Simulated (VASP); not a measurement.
A VASP calculation is set up with these files.

**KPOINTS**
```
Automatic mesh
0
Gamma
10 10 10
0 0 0
```

**INCAR**
```
SYSTEM = WSi2
PREC = Accurate
ENCUT = 400
EDIFF = 1E-6
NELM = 100
ALGO = Normal
LREAL = .FALSE.
LASPH = .TRUE.
ISMEAR = -1
SIGMA = 0.8
GGA = PE
LMAXMIX = 6
LWAVE = .FALSE.
LCHARG = .FALSE.
ISIF = 2
```

**POSCAR**
```
WSi2
1
   -1.6050000000     1.6050000000     3.9150000000
    1.6050000000    -1.6050000000     3.9150000000
    1.6050000000     1.6050000000    -3.9150000000
Si W
2 1
Direct
  0.6650000000   0.6650000000   0.0000000000
  0.3350000000   0.3350000000   0.0000000000
  0.0000000000   0.0000000000   0.0000000000
```

POTCAR, in this order: Si W_sv (PBE.64 set). Program: vasp_std.

What VASP printed:

### standard output
```
 POSCAR found type information on POSCAR SiW
 POSCAR found :  2 types and       3 ions
 Reading from existing POTCAR
 Reading from existing POTCAR
 LDA part: xc-table for (Slater+PW92), standard interpolation
 POSCAR, INCAR and KPOINTS ok, starting setup
 WAVECAR not read
 entering main loop
       N       E                     dE             d eps       ncg     rms          rms(c)
DAV:   1     0.108318309901E+03    0.10832E+03   -0.96049E+03  3076   0.123E+03
DAV:   2    -0.228974756059E+02   -0.13122E+03   -0.12934E+03  3501   0.320E+02
DAV:   3    -0.265700930692E+02   -0.36726E+01   -0.35757E+01  4131   0.471E+01
DAV:   4    -0.266008578068E+02   -0.30765E-01   -0.30564E-01  3452   0.470E+00
DAV:   5    -0.266014969730E+02   -0.63917E-03   -0.63386E-03  4110   0.525E-01    0.249E+01
DAV:   6    -0.258044931782E+02    0.79700E+00   -0.50281E+00  3662   0.165E+01    0.853E+00
DAV:   7    -0.257264657989E+02    0.78027E-01   -0.36681E-01  3480   0.365E+00    0.479E+00
DAV:   8    -0.257035151021E+02    0.22951E-01   -0.51582E-02  3942   0.198E+00    0.289E-01
DAV:   9    -0.257030910197E+02    0.42408E-03   -0.14938E-03  3592   0.303E-01    0.157E-01
DAV:  10    -0.257030264502E+02    0.64569E-04   -0.32393E-04  3879   0.174E-01    0.401E-02
DAV:  11    -0.257030227383E+02    0.37119E-05   -0.48974E-05  3802   0.535E-02    0.143E-02
DAV:  12    -0.257030231975E+02   -0.45921E-06   -0.28297E-06  2575   0.121E-02

 -----------------------------------------------------------------------------
|                                                                             |
|               ----> ADVICE to this user running VASP <----                  |
|                                                                             |
|     Your highest band is occupied at some k-points! Unless you are          |
|     performing a calculation for an insulator or semiconductor, without     |
|     unoccupied bands, you have included TOO FEW BANDS!! Please increase     |
|     the parameter NBANDS in file INCAR to ensure that the highest band      |
|     is unoccupied at all k-points. It is always recommended to include      |
|     a few unoccupied bands to accelerate the convergence of                 |
|     molecular-dynamics runs (even for insulators or semiconductors),        |
|     since the presence of unoccupied bands improves wavefunction            |
|     prediction and helps to suppress 'band-crossings'.                      |
|                                                                             |
 -----------------------------------------------------------------------------

   1 F= -.25703023E+02 E0= -.24508422E+02  d E =-.238920E+01
```

**OUTCAR**
```
------------------------ aborting loop because EDIFF is reached ----------------------------------------
  FORCE on cell =-STRESS in cart. coord.  units (eV):
  Direction    XX          YY          ZZ          XY          YZ          ZX
  --------------------------------------------------------------------------------------
  Total        2.5689679      2.5689679      3.4099900      0.0000000     -0.0000000      0.0000000
  in kB      102.0298924    102.0298924    135.4321769      0.0000000     -0.0000000      0.0000000
  external PRESSURE =     113.1639872 kB  Pullay stress =       0.0000000 kB
  volume of cell :       40.34
      direct lattice vectors                 reciprocal lattice vectors
    -1.605000000  1.605000000  3.915000000     0.000000000  0.311526480  0.127713921
     1.605000000 -1.605000000  3.915000000     0.311526480  0.000000000  0.127713921
     1.605000000  1.605000000 -3.915000000     0.311526480  0.311526480  0.000000000
 POSITION                                       TOTAL-FORCE (eV/Angst)
 -----------------------------------------------------------------------------------
      0.00000      0.00000      5.20695         0.000000      0.000000      0.398969
      0.00000      0.00000      2.62305        -0.000000     -0.000000     -0.398969
      0.00000      0.00000      0.00000        -0.000000     -0.000000      0.000000
 -----------------------------------------------------------------------------------
    total drift:                                0.000000      0.000000     -0.000000
  FREE ENERGIE OF THE ION-ELECTRON SYSTEM (eV)
  ---------------------------------------------------
  free  energy   TOTEN  =       -25.7030231975 eV

  energy  without entropy=      -23.3138216269  energy(sigma->0) =      -24.50842241
```
(Selected blocks of OUTCAR.)

Read input and log: which fault does this run have?
A) POTCAR lists the elements in another order than POSCAR
B) SIGMA is far too large
C) a metal was run with a tiny SIGMA on a coarse mesh
D) LDAUL, LDAUU and LDAUJ hold more entries than there are species

B, SIGMA is far too large. The run ends without an error. Against the sound run, the energy per atom (σ→0) rises by 0.098 eV/atom; the pressure increases by 7.38 GPa; the largest force goes up by 0.317 eV/Å.

To mend it, set ISMEAR = 1, set SIGMA = 0.1.

The mended run (PBE GGA, plane waves, VASP's PBE PAW potentials (set 64)) converges, and its OSZICAR ends with
```
   1 F= -.24801803E+02 E0= -.24801686E+02  d E =-.351854E-03
```

The compound is WSi2 in the MoSi2 type structure. The cell was not relaxed at this level. VASP's warning that the highest band is occupied comes from the broad smearing: the mended run has the same 15 bands and doesn't give it.
